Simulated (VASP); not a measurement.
# SbPd (F-43m) in VASP: further runs

The runs below take SbPd through single point, with PBE.

Everything below comes from runs of VASP 6.6.1. Logs are shortened: lines on timing, memory, paths and dates and some standing lists are left out, and cuts for length are marked.

### Step 1. The cell of the first run

The structure is cubic, space group F-43m (No. 216). Conventional cell: a = 5.632 Å, b = 5.632 Å, c = 5.632 Å, α = 90.00°, β = 90.00°, γ = 90.00°. Pd (site symmetry -43m) has 4 Sb at 2.44 Å within 3.2 Å. Within 3.2 Å of Sb (site symmetry -43m) lie 4 Pd at 2.44 Å.

### Step 2. Single point, PBE (22.34 Å³/atom)

Contents of INCAR:

```
PREC     = Accurate       # precision mode
ENCUT    = 500            # plane-wave cutoff, eV
EDIFF    = 1E-6           # SCF threshold, eV
ISMEAR   = 0              # smearing method
SIGMA    = 0.05           # smearing width, eV
LREAL    = False          # projectors in reciprocal space
LASPH    = True           # aspherical terms in the spheres
NELM     = 120            # most SCF steps
ALGO     = Normal         # electronic algorithm
ISIF     = 2              # what is computed and relaxed
LWAVE    = False          # write WAVECAR
LCHARG   = False          # write CHGCAR
GGA      = PE             # functional
NBANDS   = 14             # bands
GGA_COMPAT= False
```

Contents of KPOINTS:

```
regular mesh
0
Gamma
  12 12 12
```

Contents of POSCAR:

```
SbPd
1.0
    0.0000000000      2.8162389712      2.8162389712
    2.8162389712      0.0000000000      2.8162389712
    2.8162389712      2.8162389712      0.0000000000
Pd Sb
1 1
Direct
    0.0000000000      0.0000000000      0.0000000000
    0.2500000000      0.2500000000      0.2500000000
```

Potentials or basis: VASP PAW PBE potentials, release 64 (Pd, Sb).

Launch:

```bash
$ cat potpaw_PBE.64/Pd/POTCAR potpaw_PBE.64/Sb/POTCAR > POTCAR
$ mpirun -np 1 vasp_std > vasp.out
```

OUTCAR:

```text
PREC = Accurate
   ENCUT = 500
   EDIFF = 1E-6
   ISMEAR = 0
   LREAL = False
   LASPH = True
   NELM = 120
   ISIF = 2
   GGA = PE

 ion  position               nearest neighbor table
   1  0.000  0.000  0.000-   2 2.44   2 2.44   2 2.44   2 2.44
   2  0.250  0.250  0.250-   1 2.44   1 2.44   1 2.44   1 2.44

  LATTYP: Found a face centered cubic cell.
 ALAT       =     5.6324779424

  Lattice vectors:

 A1 = (   0.0000000000,   2.8162389712,   2.8162389712)
 A2 = (   2.8162389712,   0.0000000000,   2.8162389712)
 A3 = (   2.8162389712,   2.8162389712,   0.0000000000)

Analysis of symmetry for initial positions (statically):
=====================================================================
 Subroutine PRICEL returns:
 Original cell was already a primitive cell.

 Routine SETGRP: Setting up the symmetry group for a
 face centered cubic supercell.

 Subroutine GETGRP returns: Found 24 space group operations
 (whereof 24 operations were pure point group operations)
 out of a pool of 48 trial point group operations.

The static configuration has the point symmetry T_d .

Analysis of symmetry for dynamics (positions and initial velocities):
=====================================================================
 Subroutine PRICEL returns:
 Original cell was already a primitive cell.

 Routine SETGRP: Setting up the symmetry group for a
 face centered cubic supercell.

 Subroutine GETGRP returns: Found 24 space group operations
 (whereof 24 operations were pure point group operations)
 out of a pool of 48 trial point group operations.

The dynamic configuration has the point symmetry T_d .

 Subroutine INISYM returns: Found 24 space group operations
 (whereof 24 operations are pure point group operations),
 and found     1 'primitive' translations

----------------------------------------------------------------------------------------

                                     Primitive cell

  volume of cell :      44.6723

  direct lattice vectors                    reciprocal lattice vectors
     0.000000000  2.816238971  2.816238971    -0.177541752  0.177541752  0.177541752
     2.816238971  0.000000000  2.816238971     0.177541752 -0.177541752  0.177541752
     2.816238971  2.816238971  0.000000000     0.177541752  0.177541752 -0.177541752

  length of vectors
     3.982763348  3.982763348  3.982763348     0.307511334  0.307511334  0.307511334

  position of ions in fractional coordinates (direct lattice)
     0.000000000  0.000000000  0.000000000
     0.250000000  0.250000000  0.250000000

  ion indices of the primitive-cell ions
   primitive index   ion index
                 1           1
                 2           2

----------------------------------------------------------------------------------------

 KPOINTS: regular mesh

Automatic generation of k-mesh.
 Grid dimensions read from file:
 generate k-points for:   12   12   12

 Generating k-lattice:

  Cartesian coordinates                     Fractional coordinates (reciprocal lattice)
    -0.014795146  0.014795146  0.014795146     0.083333333  0.000000000  0.000000000
     0.014795146 -0.014795146  0.014795146     0.000000000  0.083333333  0.000000000
     0.014795146  0.014795146 -0.014795146     0.000000000  0.000000000  0.083333333

  Length of vectors
     0.025625945  0.025625945  0.025625945

  Shift w.r.t. Gamma in fractional coordinates (k-lattice)
     0.000000000  0.000000000  0.000000000

 Subroutine IBZKPT returns following result:
 ===========================================

 Found     72 irreducible k-points:

 Following reciprocal coordinates:
            Coordinates               Weight
  0.000000  0.000000  0.000000      1.000000
  0.083333  0.000000  0.000000      8.000000
  0.166667  0.000000  0.000000      8.000000
  0.250000  0.000000  0.000000      8.000000
  0.333333  0.000000  0.000000      8.000000
  0.416667  0.000000  0.000000      8.000000
[... 16 lines left out ...]
  0.500000  0.166667  0.000000     24.000000
 -0.416667  0.166667  0.000000     24.000000
 [... further k-points ...]
   k-points           NKPTS =     72   k-points in BZ     NKDIM =     72   number of bands    NBANDS=     14
   number of dos      NEDOS =    301   number of ions     NIONS =      2
   total plane-waves  NPLWV =  27000
   dimension x,y,z NGX =    30 NGY =   30 NGZ =   30
   dimension x,y,z NGXF=    60 NGYF=   60 NGZF=   60
   ions per type =               1   1
   NGX,Y,Z   is equivalent  to a cutoff of  12.52, 12.52, 12.52 a.u.
   NGXF,Y,Z  is equivalent  to a cutoff of  25.04, 25.04, 25.04 a.u.
 SYSTEM =  unknown system
   PREC   = accura    normal or accurate (medium, high low for compatibility)
   ISTART =      0    job   : 0-new  1-cont  2-samecut
   ICHARG =      2    charge: 1-file 2-atom 10-const
   ISPIN  =      1    spin polarized calculation?
   LNONCOLLINEAR =      F non collinear calculations
   LSORBIT =      F    spin-orbit coupling
   LASPH  =      T    aspherical Exc in radial PAW
   ENCUT  =  500.0 eV  36.75 Ry    6.06 a.u.   7.26  7.26  7.26*2*pi/ulx,y,z
   NELM   =    120;   NELMIN=  2; NELMDL= -5     # of ELM steps
   EDIFF  = 0.1E-05   stopping-criterion for ELM
   LREAL  =      F    real-space projection
   EDIFFG = 0.1E-04   stopping-criterion for IOM
   NSW    =      0    number of steps for IOM
   IBRION =     -1    ionic relax: 0-MD 1-quasi-New 2-CG
   NFREE  =      0    steps in history (QN), initial steepest desc. (CG)
   ISIF   =      2    stress and relaxation
   ISYM   =      2    0-nonsym 1-usesym 2-fastsym
   POTIM  = 0.5000    time-step for ionic-motion
   TEBEG  =    0.0;   TEEND  =   0.0 temperature during run
   PSTRESS=    0.0 pullay stress
   NELECT =      15.0000    total number of electrons
   NUPDOWN=      -1.0000    fix difference up-down
   EMIN   =  10.00;   EMAX   =-10.00  energy-range for DOS
   EFERMI =   0.00;   METHOD = LEGACY
   ISMEAR =     0;   SIGMA  =   0.05  broadening in eV -4-tet -1-fermi 0-gaus
   EFERMI_NEDOS =   21; number of points for ismear=-14 and -15
   IALGO  =     38    algorithm
   IMIX   =      4    mixing-type and parameters
     AMIX     =   0.40;   BMIX     =  1.00
     AMIX_MAG =   1.60;   BMIX_MAG =  1.00
  volume/ion in A,a.u.               =      22.34       150.73
  Fermi-wavevector in a.u.,A,eV,Ry     =   1.137869  2.150261 17.616099  1.294747
  Thomas-Fermi vector in A             =   2.274574
   LORBIT       =      0    0 simple, 1 ext, 2 COOP (PROOUT), +10 PAW based schemes
   GGA     = PE    functional components
   LHFCALC =     F    Hartree Fock is set to
   AEXX    =    0.0000 exact exchange contribution
   IVDW    =     0    specifies the selected vdW correction
   LEPSILON=     F    determine dielectric tensor
   LRPA    =     F    only Hartree local field effects (RPA)
 non-spin polarized calculation
 Gauss-broadening in eV      SIGMA  =   0.05
  energy-cutoff  :      500.00
  volume of cell :       44.67
 maximum number of plane-waves:      1158
 NGX is ok and might be reduce to    30
   NGX = 15   NGY = 15   NGZ = 15

 number of electron      14.9999996 magnetization

 Free energy of the ion-electron system (eV)
  ---------------------------------------------------
  ext. energy  EPLUGINS =         0.00000000
  ---------------------------------------------------
  free energy    TOTEN  =        -8.90438137 eV

  energy without entropy =       -8.90185635  energy(sigma->0) =       -8.90311886

 E-fermi :   8.0562     XC(G=0): -10.6035

 val. band max:        8.0549365104   @ k =   0.4167   0.3333   0.0833
 cond. band min:       8.0569845681   @ k =   0.3333   0.2500   0.0000
 fundamental gap:      0.0020480577
 Fermi energy:         8.0561907273

 k-point     1 :       0.0000    0.0000    0.0000
  band No.  band energies     occupation
      1      -3.5116      2.00000
      2       2.9813      2.00000
      3       2.9813      2.00000
      4       2.9813      2.00000
      5       4.4849      2.00000
      6       4.4849      2.00000
      7      12.5663      0.00000
      8      12.5663      0.00000
      9      12.5663      0.00000
     10      13.1595      0.00000
     11      14.8818      0.00000
     12      14.8818      0.00000
     13      14.8818      0.00000
     14      18.2760      0.00000

 k-point     2 :       0.0833    0.0000    0.0000
  band No.  band energies     occupation
      1      -3.4345      2.00000
      2       2.9476      2.00000
      3       3.0076      2.00000
      4       3.0076      2.00000
      5       4.4747      2.00000
      6       4.4747      2.00000
      7      11.4364      0.00000
      8      12.3208      0.00000
      9      12.3208      0.00000
     10      13.5793      0.00000
     11      15.1301      0.00000
     12      15.1301      0.00000
     13      15.1946      0.00000
     14      18.5859      0.00000

 k-point     3 :       0.1667    0.0000    0.0000
  band No.  band energies     occupation
      1      -3.2137      2.00000
      2       2.8681      2.00000
      3       3.0763      2.00000
      4       3.0763      2.00000
      5       4.4549      2.00000
      6       4.4549      2.00000
      7       9.7783      0.00000
      8      11.7941      0.00000
      9      11.7941      0.00000
     10      13.6864      0.00000
     11      15.5969      0.00000
     12      15.5969      0.00000
     13      15.8412      0.00000
     14      18.6779      0.00000

 k-point     4 :       0.2500    0.0000    0.0000
  band No.  band energies     occupation
      1      -2.8838      2.00000
      2       2.7986      2.00000
      3       3.1592      2.00000
      4       3.1592      2.00000
      5       4.4520      2.00000
      6       4.4520      2.00000
      7       8.1278      0.04269
      8      11.2200      0.00000
      9      11.2200      0.00000
     10      13.5951      0.00000
     11      15.8862      0.00000
     12      15.8862      0.00000
     13      16.5107      0.00000
     14      18.8003      0.00000

 k-point     5 :       0.3333    0.0000    0.0000
  band No.  band energies     occupation
      1      -2.5129      2.00000
      2       2.8066      2.00000
      3       3.2234      2.00000
      4       3.2234      2.00000
      5       4.4854      2.00000
      6       4.4854      2.00000
      7       6.6648      2.00000
      8      10.7144      0.00000
      9      10.7144      0.00000
     10      13.4449      0.00000
     11      15.9047      0.00000
[... 276 lines left out ...]
 k-point    22 :       0.4167    0.1667    0.0000
  band No.  band energies     occupation
      1      -2.2057      2.00000
      2       2.7261      2.00000
      3       3.3533      2.00000
      4       3.4069      2.00000
      5       4.4643      2.00000
      6       4.5795      2.00000
      7       6.2976      2.00000
      8       9.3577      0.00000
      9       9.3806      0.00000
     10      13.7029      0.00000
     11      15.8429      0.00000
     12      16.9451      0.00000
     13      17.1664      0.00000
     14      19.5004      0.00000

 k-point    23 :       0.5000    0.1667    0.0000
  band No.  band energies     occupation
      1      -1.9801      2.00000
      2       2.8989      2.00000
      3       3.3908      2.00000
      4       3.4221      2.00000
      5       4.5678      2.00000
      6       4.6239      2.00000
      7       5.3250      2.00000
      8       8.8577      0.00000
      9       9.4094      0.00000
     10      13.6572      0.00000
     11      15.9430      0.00000
     12      16.8863      0.00000
     13      18.1582      0.00000
     14      19.4563      0.00000

 k-point    24 :      -0.4167    0.1667    0.0000
  band No.  band energies     occupation
      1      -1.9489      2.00000
      2       3.0369      2.00000
      3       3.3286      2.00000
      4       3.4075      2.00000
      5       4.5036      2.00000
      6       4.6204      2.00000
      7       5.2558      2.00000
      8       8.5225      0.00000
      9       9.7148      0.00000
     10      13.7398      0.00000
     11      15.9211      0.00000
     12      16.6445      0.00000
     13      19.0389      0.00000
     14      19.7347      0.00000

 [... further k-points ...]

------------------------ aborting loop because EDIFF is reached ----------------------------------------

  FORCE on cell =-STRESS in cart. coord.  units (eV):
  Direction    XX          YY          ZZ          XY          YZ          ZX
  --------------------------------------------------------------------------------------
  -------------------------------------------------------------------------------------
  Total        6.2131711      6.2131711      6.2131711      0.0000000     -0.0000000      0.0000000
  in kB      222.8360185    222.8360185    222.8360185      0.0000000     -0.0000000      0.0000000
  external PRESSURE =     222.8360185 kB  Pullay stress =       0.0000000 kB

 VOLUME and BASIS-vectors are now :
 -----------------------------------------------------------------------------
  energy-cutoff  :      500.00
  volume of cell :       44.67
      direct lattice vectors                 reciprocal lattice vectors
     0.000000000  2.816238971  2.816238971    -0.177541752  0.177541752  0.177541752
     2.816238971  0.000000000  2.816238971     0.177541752 -0.177541752  0.177541752
     2.816238971  2.816238971  0.000000000     0.177541752  0.177541752 -0.177541752

 POSITION                                       TOTAL-FORCE (eV/Angst)
 -----------------------------------------------------------------------------------
      0.00000      0.00000      0.00000         0.000000      0.000000      0.000000
      1.40812      1.40812      1.40812        -0.000000     -0.000000     -0.000000
 -----------------------------------------------------------------------------------
    total drift:                               -0.000000     -0.000000     -0.000000

  FREE ENERGIE OF THE ION-ELECTRON SYSTEM (eV)
  ---------------------------------------------------
  free  energy   TOTEN  =        -8.9043813710 eV

  energy  without entropy=       -8.9018563546  energy(sigma->0) =       -8.90311886
```

Run time: 42 s. Hardware: 1 thread of Intel Xeon (Emerald Rapids), shared host; peak memory 0.2 GiB.

Results:

| Item | Value |
| --- | --- |
| Free energy | -8.9044 eV |
| Pressure | 22.3 GPa |
| Band gap on the k mesh | zero (an odd number of electrons rules out a gap without spin polarisation) |

Caveat: the cell stands under pressure; spin-orbit coupling is left out, which moves the levels of the heavy elements; an odd number of electrons without spin polarisation forces a metal; a magnetic or distorted state may lie lower.

(Part 1 of 2 ends here.)

The gap in the log of VASP goes by the Fermi energy; the results here count the filled bands.